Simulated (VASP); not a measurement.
A run of VASP 6.6.1 is set up as follows.

Contents of INCAR:

```
SYSTEM = NbB5
PREC = Accurate
ENCUT = 600
EDIFF = 1E-6
ISMEAR = 0
SIGMA = 0.1
LREAL = .False.
LASPH = .True.
NELM = 60
ALGO = Normal
ISIF = 3
LWAVE = .False.
LCHARG = .False.
GGA = PE
IBRION = 2
NSW = 90
EDIFFG = -0.04
```

File KPOINTS:

```
regular mesh
0
Gamma
  6 6 6
  0 0 0
```

Contents of POSCAR:

```
NbB5
1.0
    4.3637688600      0.0000000000      0.0000000000
   -2.1818844300      3.7791346900      0.0000000000
    0.0000000000      0.0000000000      3.3145783800
Nb B
1 5
Direct
    0.0000000000      0.0000000000      0.0000000000
    0.0000000000      0.5000000000      0.5000000000
    0.3333333300      0.6666666700      0.0000000000
    0.6666666700      0.3333333300      0.0000000000
    0.5000000000      0.0000000000      0.5000000000
    0.5000000000      0.5000000000      0.5000000000
```

Potentials or basis: VASP PAW PBE potentials, release 64 (Nb_sv, B).

Command:

```bash
$ cat potpaw_PBE.64/Nb_sv/POTCAR potpaw_PBE.64/B/POTCAR > POTCAR
$ mpirun -np 1 vasp_std > vasp.out
```

Question: Estimate the space group after relaxing (to 0.05 Å).

Answer: P6/mmm (No. 191).

Question: What does it give for the relaxed volume?

Answer: 7.56 Å³/atom.

Question: Estimate the relaxed cell.

Answer: a = 4.221 Å, b = 4.221 Å, c = 2.942 Å, α = 90.00°, β = 90.00°, γ = 120.00°.

Final structure:
```
CELL_PARAMETERS angstrom
4.22054 0.00000 0.00000
-2.11027 3.65509 0.00000
0.00000 0.00000 2.94183
ATOMIC_POSITIONS crystal
Nb 0.00000 0.00000 0.00000
B 0.00000 0.50000 0.50000
B 0.33333 0.66667 0.00000
B 0.66667 0.33333 0.00000
B 0.50000 0.00000 0.50000
B 0.50000 0.50000 0.50000
```

Caveat: the volume moved by over 15 % at a fixed basis, so the end points are rough.

Run time: the PBE cell relaxation behind this (6 atoms in its input) needed 74 s on one MPI rank of Intel Xeon 6975P-C (Granite Rapids). The host was shared with other jobs.
